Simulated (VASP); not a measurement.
Calculation: LDA (Ceperley-Alder, Perdew-Zunger), VASP's LDA PAW potentials (set 64) (plane waves; VASP).

VASP ran on this input.

File KPOINTS:
```
kpoints
0
G
  5 5 7
```

**INCAR**
```
! general
SYSTEM=MgH2
PREC  =Accurate
ENCUT =520
LREAL =.FALSE.
LASPH =.TRUE.

! electronic loop
EDIFF =1E-6
NELM  =100
ALGO  =Normal

! smearing
ISMEAR=0
SIGMA =0.05

! ions
IBRION=2
NSW   =60
ISIF  =3
EDIFFG=-0.02

! output
LWAVE =.FALSE.
LCHARG=.FALSE.
```

### POSCAR
```
MgH2
1
    4.4357069239     0.0000000000     0.0000000000
    0.0000000000     4.4357069239     0.0000000000
    0.0000000000     0.0000000000     2.9521247880
Mg H
2 4
Direct
  0.0000000000   1.0000000000   0.0000000000
  0.5000000000   0.5000000000   0.5000000000
  0.3043389260   0.3043389260   0.0000000000
  0.8043389260   0.1956610740   0.5000000000
  0.1956610740   0.8043389260   0.5000000000
  0.6956610740   0.6956610740   0.0000000000
```

POTCAR, in this order: Mg H (LDA.64 set). Program: vasp_std.

Output

### OUTCAR
```
 ion  position               nearest neighbor table
   1  0.000  0.000  0.000-   3 1.91   6 1.91   5 1.92   4 1.92   4 1.92   5 1.92   2 3.47   2 3.47
                             2 3.47   2 3.47   2 3.47   2 3.47   2 3.47   2 3.47
   2  0.500  0.500  0.500-   4 1.91   5 1.91   3 1.92   6 1.92   3 1.92   6 1.92   1 3.47   1 3.47
                             1 3.47   1 3.47   1 3.47   1 3.47   1 3.47   1 3.47
   3  0.304  0.304  0.000-   1 1.91   2 1.92   2 1.92
   4  0.804  0.196  0.500-   2 1.91   1 1.92   1 1.92
   5  0.196  0.804  0.500-   2 1.91   1 1.92   1 1.92
   6  0.696  0.696  0.000-   1 1.91   2 1.92   2 1.92
  LATTYP: Found a simple tetragonal cell.
 ALAT       =     4.4357069239
 C/A-ratio  =     0.6655364835
 Subroutine PRICEL returns:
 Original cell was already a primitive cell.
 Subroutine GETGRP returns: Found 16 space group operations
The static configuration has the point symmetry D_2h.
 The point group associated with its full space group is D_4h.
The dynamic configuration has the point symmetry D_2h.
 Subroutine INISYM returns: Found 16 space group operations
 Subroutine IBZKPT returns following result:
 Found     24 irreducible k-points:

 Following reciprocal coordinates:
            Coordinates               Weight
  0.000000  0.000000  0.000000      1.000000
...
```

### OSZICAR
```
       N       E                     dE             d eps       ncg     rms          rms(c)
DAV:   1     0.132772588397E+01    0.13277E+01   -0.34202E+03   392   0.782E+02
DAV:   2    -0.195056093979E+02   -0.20833E+02   -0.19534E+02   472   0.844E+01
DAV:   3    -0.202578614600E+02   -0.75225E+00   -0.75225E+00   512   0.226E+01
DAV:   4    -0.202591606997E+02   -0.12992E-02   -0.12992E-02   552   0.946E-01
DAV:   5    -0.202591649998E+02   -0.43001E-05   -0.43001E-05   528   0.444E-02    0.653E+00
DAV:   6    -0.192598211757E+02    0.99934E+00   -0.81384E-01   424   0.514E+00    0.332E+00
DAV:   7    -0.188936722393E+02    0.36615E+00   -0.10472E+00   400   0.609E+00    0.453E-01
DAV:   8    -0.188955643517E+02   -0.18921E-02   -0.11694E-02   480   0.825E-01    0.109E-01
DAV:   9    -0.188951569205E+02    0.40743E-03   -0.10130E-03   496   0.185E-01    0.127E-02
DAV:  10    -0.188951572903E+02   -0.36984E-06   -0.17720E-05   552   0.342E-02    0.695E-03
DAV:  11    -0.188951571258E+02    0.16454E-06   -0.13344E-06   440   0.620E-03
   1 F= -.18895157E+02 E0= -.18895157E+02  d E =-.188952E+02
       N       E                     dE             d eps       ncg     rms          rms(c)
DAV:   1    -0.188958108643E+02   -0.65357E-03   -0.51710E-03   504   0.539E-01    0.317E-02
DAV:   2    -0.188957953337E+02    0.15531E-04   -0.40364E-05   416   0.532E-02    0.189E-02
DAV:   3    -0.188957864681E+02    0.88656E-05   -0.23442E-05   472   0.255E-02    0.201E-03
DAV:   4    -0.188957864414E+02    0.26684E-07   -0.40708E-07   232   0.538E-03
   2 F= -.18895786E+02 E0= -.18895786E+02  d E =-.629316E-03
       N       E                     dE             d eps       ncg     rms          rms(c)
DAV:   1    -0.188966178297E+02   -0.83136E-03   -0.34249E-02   488   0.139E+00    0.819E-02
DAV:   2    -0.188965158525E+02    0.10198E-03   -0.27083E-04   424   0.138E-01    0.488E-02
DAV:   3    -0.188964573192E+02    0.58533E-04   -0.15354E-04   472   0.652E-02    0.517E-03
DAV:   4    -0.188964571442E+02    0.17500E-06   -0.27697E-06   400   0.138E-02
   3 F= -.18896457E+02 E0= -.18896457E+02  d E =-.130002E-02
```

File OUTCAR:
```
------------------------ aborting loop because EDIFF is reached ----------------------------------------
  FORCE on cell =-STRESS in cart. coord.  units (eV):
  Direction    XX          YY          ZZ          XY          YZ          ZX
  --------------------------------------------------------------------------------------
  Total       -0.0078940     -0.0078940      0.0088947      0.0000000      0.0000000      0.0000000
  in kB       -0.2188736     -0.2188736      0.2466203      0.0000000      0.0000000      0.0000000
  external PRESSURE =      -0.0637090 kB  Pullay stress =       0.0000000 kB
  volume of cell :       57.78
      direct lattice vectors                 reciprocal lattice vectors
     4.413815989 -0.000000000  0.000000000     0.226561325 -0.000000000  0.000000000
     0.000000000  4.413815989  0.000000000     0.000000000  0.226561325  0.000000000
     0.000000000  0.000000000  2.966081680     0.000000000  0.000000000  0.337145132
 POSITION                                       TOTAL-FORCE (eV/Angst)
 -----------------------------------------------------------------------------------
      0.00000      0.00000      0.00000         0.000000      0.000000      0.000000
      2.20691      2.20691      1.48304         0.000000      0.000000      0.000000
      1.34156      1.34156      0.00000         0.010496      0.010496      0.000000
      3.54847      0.86535      1.48304         0.010496     -0.010496     -0.000000
      0.86535      3.54847      1.48304        -0.010496      0.010496      0.000000
      3.07225      3.07225      0.00000        -0.010496     -0.010496     -0.000000
 -----------------------------------------------------------------------------------
    total drift:                                0.000000      0.000000     -0.000000
  FREE ENERGIE OF THE ION-ELECTRON SYSTEM (eV)
  ---------------------------------------------------
  free  energy   TOTEN  =       -18.8964571442 eV

  energy  without entropy=      -18.8964571442  energy(sigma->0) =      -18.89645714

 reached required accuracy - stopping structural energy minimisation
```
(Selected blocks of OUTCAR.)

### CONTCAR
```
MgH2
   1.00000000000000
     4.4138159887224404   -0.0000000000000000    0.0000000000000000
     0.0000000000000000    4.4138159887224404    0.0000000000000000
     0.0000000000000000    0.0000000000000000    2.9660816801991565
  Mg              H
     2     4
Direct
     0.0000000000000000    0.0000000000000000    0.0000000000000000
     0.5000000000000000    0.5000000000000000    0.5000000000000000
     0.3039460034508710    0.3039460034508710    0.0000000000000000
     0.8039460034508711    0.1960539965491289    0.5000000000000000
     0.1960539965491289    0.8039460034508711    0.5000000000000000
     0.6960539965491289    0.6960539965491289    0.0000000000000000
```

### OUTCAR
```
 val. band max:       -0.4058887315   @ k =   0.2000   0.0000   0.0000

 cond. band min:       3.2437951218   @ k =   0.4000   0.4000   0.4286


 Fermi energy:        -0.1628521169

 k-point     1 :       0.0000    0.0000    0.0000
  band No.  band energies     occupation
      1      -7.2789      2.00000
      2      -1.9413      2.00000
      3      -1.9413      2.00000
      4      -0.8240      2.00000
      5       3.9549      0.00000
      6       4.6245      0.00000
      7       8.8253      0.00000
      8       8.8253      0.00000

 k-point     2 :       0.2000    0.0000    0.0000
  band No.  band energies     occupation
      1      -6.9987      2.00000
      2      -3.1851      2.00000
      3      -1.7514      2.00000
      4      -0.4059      2.00000
      5       4.1572      0.00000
      6       5.3467      0.00000
      7       7.1664      0.00000
      8       9.5027      0.00000

 k-point     3 :       0.4000    0.0000    0.0000
  band No.  band energies     occupation
      1      -6.1718      2.00000
      2      -4.8496      2.00000
      3      -1.2353      2.00000
      4      -0.6160      2.00000
      5       4.3325      0.00000
      6       5.3998      0.00000
      7       8.0980      0.00000
      8      10.7869      0.00000

 k-point     4 :       0.2000    0.2000    0.0000
  band No.  band energies     occupation
      1      -6.7221      2.00000
      2      -3.2443      2.00000
      3      -2.5712      2.00000
      4      -0.4458      2.00000
      5       4.8612      0.00000
      6       5.5505      0.00000
      7       7.6937      0.00000
      8       9.4010      0.00000

 k-point     5 :       0.4000    0.2000    0.0000
  band No.  band energies     occupation
      1      -5.9077      2.00000
      2      -4.6209      2.00000
      3      -2.1603      2.00000
      4      -1.2378      2.00000
      5       5.4163      0.00000
      6       6.3859      0.00000
      7       8.4473      0.00000
...
```

The compound is MgH2 in the rutile structure. This run relaxes it. Symmetry was kept, so distortions that lower it aren't found. The start is the result of an earlier pass. The band edges printed are the extremes over the 5 5 7 mesh only. It has no points on the zone boundary, near which the lowest conduction state lies, so the gap between them is too wide.
